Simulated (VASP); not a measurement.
# CsNaI2 (alpha-NaFeO2 type (invented)) (R-3m) in VASP: further runs, part 2 of 2

VASP 6.6.1. The steps go on from the part before.

## (4) Relaxation of cell and atoms, PBE

This run uses another cell than the first one, of 44.55 Å³/atom.

INCAR

```
PREC = Accurate
ENCUT = 600
EDIFF = 1E-6
ISMEAR = 0
SIGMA = 0.1
LREAL = F
LASPH = T
NELM = 80
ALGO = Normal
ISIF = 3
LWAVE = F
LCHARG = F
GGA = PE
IBRION = 2
NSW = 100
EDIFFG = -0.05
```

KPOINTS

```
regular mesh
0
Gamma
  6 6 6
```

POSCAR

```
CsNaI2
1.0
    2.5066940000      1.4472400000      8.1868270000
   -2.5066940000      1.4472400000      8.1868270000
    0.0000000000     -2.8944800000      8.1868270000
Na Cs I
1 1 2
Direct
    1.0000000000      0.0000000000      0.0000000000
    0.5000000000      0.5000000000      0.5000000000
    0.2500000000      0.2500000000      0.2500000000
    0.7500000000      0.7500000000      0.7500000000
```

Potentials or basis: VASP PAW PBE potentials, release 64 (Na_pv, Cs_sv, I).

Started as:

```console
cat potpaw_PBE.64/Na_pv/POTCAR potpaw_PBE.64/Cs_sv/POTCAR potpaw_PBE.64/I/POTCAR > POTCAR
mpirun -np 1 vasp_std > vasp.out
```

OUTCAR:

```text
PREC = Accurate
   ENCUT = 600
   EDIFF = 1E-6
   ISMEAR = 0
   LREAL = F
   LASPH = T
   NELM = 80
   ISIF = 3
   GGA = PE
   IBRION = 2
   NSW = 100
   EDIFFG = -0.05

 ion  position               nearest neighbor table
   1  0.000  0.000  0.000-
   2  0.500  0.500  0.500-
   3  0.250  0.250  0.250-
   4  0.750  0.750  0.750-

  LATTYP: Found a trigonal (rhomboedric) cell.
 ALAT       =     8.6834414120
 COS(alpha) =     0.8333332826

  Lattice vectors:

 A1 = (   2.5066940000,   1.4472400000,   8.1868270000)
 A2 = (  -2.5066940000,   1.4472400000,   8.1868270000)
 A3 = (   0.0000000000,  -2.8944800000,   8.1868270000)

Analysis of symmetry for initial positions (statically):
=====================================================================
 Subroutine PRICEL returns:
 Original cell was already a primitive cell.

 Routine SETGRP: Setting up the symmetry group for a
 trigonal (rhombohedral) supercell.

 Subroutine GETGRP returns: Found 12 space group operations
 (whereof 12 operations were pure point group operations)
 out of a pool of 12 trial point group operations.

The static configuration has the point symmetry D_3d.

Analysis of symmetry for dynamics (positions and initial velocities):
=====================================================================
 Subroutine PRICEL returns:
 Original cell was already a primitive cell.

 Routine SETGRP: Setting up the symmetry group for a
 trigonal (rhombohedral) supercell.

 Subroutine GETGRP returns: Found 12 space group operations
 (whereof 12 operations were pure point group operations)
 out of a pool of 12 trial point group operations.

The dynamic configuration has the point symmetry D_3d.

 Subroutine INISYM returns: Found 12 space group operations
 (whereof 12 operations are pure point group operations),
 and found     1 'primitive' translations

----------------------------------------------------------------------------------------

                                     Primitive cell

  volume of cell :     178.2004

  direct lattice vectors                    reciprocal lattice vectors
     2.506694000  1.447240000  8.186827000     0.199465910  0.115161733  0.040715815
    -2.506694000  1.447240000  8.186827000    -0.199465910  0.115161733  0.040715815
     0.000000000 -2.894480000  8.186827000     0.000000000 -0.230323466  0.040715815

  length of vectors
     8.683441412  8.683441412  8.683441184     0.233894531  0.233894531  0.233894585

  position of ions in fractional coordinates (direct lattice)
     0.000000000  0.000000000  0.000000000
     0.500000000  0.500000000  0.500000000
     0.250000000  0.250000000  0.250000000
     0.750000000  0.750000000  0.750000000

  ion indices of the primitive-cell ions
   primitive index   ion index
                 1           1
                 2           2
                 3           3
                 4           4

----------------------------------------------------------------------------------------

 KPOINTS: regular mesh

Automatic generation of k-mesh.
 Grid dimensions read from file:
[... 50 lines left out ...]
   dimension x,y,z NGX =    70 NGY =   70 NGZ =   70
   dimension x,y,z NGXF=   140 NGYF=  140 NGZF=  140
   ions per type =               1   1   2
   NGX,Y,Z   is equivalent  to a cutoff of  13.40, 13.40, 13.40 a.u.
   NGXF,Y,Z  is equivalent  to a cutoff of  26.80, 26.80, 26.80 a.u.
 SYSTEM =  unknown system
   PREC   = accura    normal or accurate (medium, high low for compatibility)
   ISTART =      0    job   : 0-new  1-cont  2-samecut
   ICHARG =      2    charge: 1-file 2-atom 10-const
   ISPIN  =      1    spin polarized calculation?
   LNONCOLLINEAR =      F non collinear calculations
   LSORBIT =      F    spin-orbit coupling
   LASPH  =      T    aspherical Exc in radial PAW
   ENCUT  =  600.0 eV  44.10 Ry    6.64 a.u.  17.34 17.34 17.34*2*pi/ulx,y,z
   NELM   =     80;   NELMIN=  2; NELMDL= -5     # of ELM steps
   EDIFF  = 0.1E-05   stopping-criterion for ELM
   LREAL  =      F    real-space projection
   EDIFFG = -.5E-01   stopping-criterion for IOM
   NSW    =    100    number of steps for IOM
   IBRION =      2    ionic relax: 0-MD 1-quasi-New 2-CG
   NFREE  =      1    steps in history (QN), initial steepest desc. (CG)
   ISIF   =      3    stress and relaxation
   ISYM   =      2    0-nonsym 1-usesym 2-fastsym
   POTIM  = 0.5000    time-step for ionic-motion
   TEBEG  =    0.0;   TEEND  =   0.0 temperature during run
   PSTRESS=    0.0 pullay stress
   NELECT =      30.0000    total number of electrons
   NUPDOWN=      -1.0000    fix difference up-down
   EMIN   =  10.00;   EMAX   =-10.00  energy-range for DOS
   EFERMI =   0.00;   METHOD = LEGACY
   ISMEAR =     0;   SIGMA  =   0.10  broadening in eV -4-tet -1-fermi 0-gaus
   EFERMI_NEDOS =   21; number of points for ismear=-14 and -15
   IALGO  =     38    algorithm
   IMIX   =      4    mixing-type and parameters
     AMIX     =   0.40;   BMIX     =  1.00
     AMIX_MAG =   1.60;   BMIX_MAG =  1.00
  volume/ion in A,a.u.               =      44.55       300.64
  Fermi-wavevector in a.u.,A,eV,Ry     =   0.903953  1.708223 11.117733  0.817130
  Thomas-Fermi vector in A             =   2.027341
   LORBIT       =      0    0 simple, 1 ext, 2 COOP (PROOUT), +10 PAW based schemes
   GGA     = PE    functional components
   LHFCALC =     F    Hartree Fock is set to
   AEXX    =    0.0000 exact exchange contribution
   IVDW    =     0    specifies the selected vdW correction
   LEPSILON=     F    determine dielectric tensor
   LRPA    =     F    only Hartree local field effects (RPA)
 conjugate gradient relaxation of ions
 non-spin polarized calculation
 Gauss-broadening in eV      SIGMA  =   0.10
  energy-cutoff  :      600.00
  volume of cell :      178.20
 maximum number of plane-waves:      5970
 NGX is ok and might be reduce to    70
   NGX = 35   NGY = 35   NGZ = 35

--------------------------------------- Ionic step        1  -------------------------------------------

 number of electron      29.9999996 magnetization

 Free energy of the ion-electron system (eV)
  ---------------------------------------------------
  ext. energy  EPLUGINS =         0.00000000
  ---------------------------------------------------
  free energy    TOTEN  =       -10.35810675 eV

  energy without entropy =      -10.35810675  energy(sigma->0) =      -10.35810675

------------------------ aborting loop because EDIFF is reached ----------------------------------------

  FORCE on cell =-STRESS in cart. coord.  units (eV):
  Direction    XX          YY          ZZ          XY          YZ          ZX
  --------------------------------------------------------------------------------------
  -------------------------------------------------------------------------------------
  Total        1.8477378      1.8477366      1.7119129      0.0000000      0.0000000      0.0000000
  in kB       16.6127747     16.6127642     15.3915905      0.0000000      0.0000000      0.0000000
  external PRESSURE =      16.2057098 kB  Pullay stress =       0.0000000 kB
[... 95 lines left out ...]
  FREE ENERGIE OF THE ION-ELECTRON SYSTEM (eV)
  ---------------------------------------------------
  free  energy   TOTEN  =       -10.5675397922 eV

  energy  without entropy=      -10.5675397922  energy(sigma->0) =      -10.56753979

 E-fermi :  -0.1224     XC(G=0):  -6.7921

 val. band max:       -0.6179860861   @ k =   0.0000   0.0000   0.0000
 cond. band min:       2.7913063733   @ k =   0.0000   0.0000   0.0000
 fundamental gap:      3.4092924594
 Fermi energy:        -0.1223949872

 k-point     1 :       0.0000    0.0000    0.0000
  band No.  band energies     occupation
      1     -23.6920      2.00000
      2     -23.6828      2.00000
      3     -23.6827      2.00000
      4     -20.4894      2.00000
      5     -10.9905      2.00000
      6     -10.9696      2.00000
[... 517 lines left out ...]
     18       4.9767      0.00000
     19       5.9197      0.00000

 [... further k-points ...]

[... ionic steps 4 to 7 ...]

--------------------------------------- Ionic step        8  -------------------------------------------

 number of electron      30.0000000 magnetization

------------------------ aborting loop because EDIFF is reached ----------------------------------------
[... 71 lines left out ...]
--------------------------------------- Ionic step       10  -------------------------------------------

 number of electron      30.0000005 magnetization

 Free energy of the ion-electron system (eV)
  ---------------------------------------------------
  ext. energy  EPLUGINS =         0.00000000
  ---------------------------------------------------
  free energy    TOTEN  =       -10.74838470 eV

  energy without entropy =      -10.74838470  energy(sigma->0) =      -10.74838470

 E-fermi :   0.4089     XC(G=0):  -7.1394

 val. band max:       -0.0223611815   @ k =   0.0000   0.0000   0.0000
 cond. band min:       3.4663153827   @ k =   0.0000   0.0000   0.0000
 fundamental gap:      3.4886765641
 Fermi energy:         0.4088899868

 k-point     1 :       0.0000    0.0000    0.0000
  band No.  band energies     occupation
      1     -22.6151      2.00000
      2     -22.5969      2.00000
      3     -22.5969      2.00000
      4     -20.2712      2.00000
      5     -10.6247      2.00000
      6     -10.5001      2.00000
[... 550 lines left out ...]
  FREE ENERGIE OF THE ION-ELECTRON SYSTEM (eV)
  ---------------------------------------------------
  free  energy   TOTEN  =       -10.7483847043 eV

  energy  without entropy=      -10.7483847043  energy(sigma->0) =      -10.74838470

 reached required accuracy - stopping structural energy minimisation
```

CONTCAR:

```text
CsNaI2
   1.00000000000000
     2.5207269274234898    1.4553419170476449    8.4504608087592210
    -2.5207269274234898    1.4553419170476449    8.4504608087592210
    -0.0000000000000000   -2.9106838340952899    8.4504608087592210
  Na              Cs              I
     1     1     2
Direct
     1.0000000000000000    1.0000000000000000    1.0000000000000000
     0.5000000000000000    0.5000000000000000    0.5000000000000000
     0.2659803213706385    0.2659803213706385    0.2659803213706385
     0.7340196786293616    0.7340196786293616    0.7340196786293616

  0.00000000E+00  0.00000000E+00  0.00000000E+00
  0.00000000E+00  0.00000000E+00  0.00000000E+00
  0.00000000E+00  0.00000000E+00  0.00000000E+00
  0.00000000E+00  0.00000000E+00  0.00000000E+00
```

Run time: 19 min. Hardware: 1 thread of Intel Xeon 6975P-C (Granite Rapids), shared host; peak memory 0.86 GiB.

Results:

```yaml
Free_energy: -10.7484 eV
Relaxed_volume: 46.50 Å³/atom
Relaxed_cell: a = 8.938 Å, b = 8.938 Å, c = 8.938 Å, α = 32.76°, β = 32.76°, γ = 32.76°
Space_group_after_relaxing_to_0.1_Å: R-3m (No. 166)
Energy_gained_by_relaxing: 97.6 meV/atom
Ionic_steps: 10
Pressure_after_relaxing: 0.0 GPa
Largest_force_after_relaxing: 0.026 eV/Å
Band_gap_on_the_k_mesh: 3.49 eV
```

Forces in eV/Å, atoms in the order of the input:
```
Na   0.000  0.000  0.000
Cs   0.000  0.000  0.000
I    0.000  0.000 -0.026
I    0.000  0.000  0.026
```

Step by step:
```csv
step,energy change (eV),largest force (eV/Å),pressure (GPa),volume (Å³)
1,0.0000,0.9439,1.62,178.20
2,-0.1495,0.6815,0.48,190.08
3,-0.2094,0.4274,-0.49,206.10
4,-0.2479,0.3923,-0.44,203.08
5,-0.3395,0.2615,-0.26,194.19
6,-0.3675,0.1441,0.54,177.17
7,-0.3867,0.0683,0.11,184.54
8,-0.3876,0.0396,0.16,183.37
9,-0.3875,0.0279,0.18,182.93
10,-0.3903,0.0262,-0.04,186.00
```

Final structure:
```
Na Cs I
1.0
     2.52073    1.45534    8.45046
    -2.52073    1.45534    8.45046
     0.00000   -2.91068    8.45046
Na Cs I
1 1 2
Direct
  0.00000 0.00000 0.00000
  0.50000 0.50000 0.50000
  0.26598 0.26598 0.26598
  0.73402 0.73402 0.73402
```

Caveat: spin-orbit coupling is left out, which moves the levels of the heavy elements; the relaxation stopped at a loose force limit of 0.05 eV/Å, so its end isn't a converged minimum. A k mesh can miss the band edges.

## (5) The runs side by side

```tsv
task	cell	cutoff (eV)	smearing	gap on the mesh (eV)	pressure (GPa)	largest force (eV/Å)
single point	a = 8.980 Å, angles 32.4°, 4 atoms, atomic positions A	520	gaussian 0.01 eV	3.52	0.0	-
single point	a = 8.887 Å, angles 33.1°, 4 atoms, atomic positions B	520	gaussian 0.1 eV	3.50	0.0	0.04
relaxation of cell and atoms	relaxed from a = 8.683 Å, angles 33.6°, 4 atoms, atomic positions C	600	gaussian 0.1 eV	3.49	0.0	0.03
```

Alike in all rows: level PBE; potentials or basis VASP PAW PBE potentials, release 64 (Na_pv, Cs_sv, I); no spin polarisation; k mesh 6 × 6 × 6.

Caveats: spin-orbit coupling is left out, which moves the levels of the heavy elements; the relaxation stopped at a loose force limit of 0.05 eV/Å, so its end isn't a converged minimum (at least some runs).

Absolute energies hang on the potentials; compare differences alone.
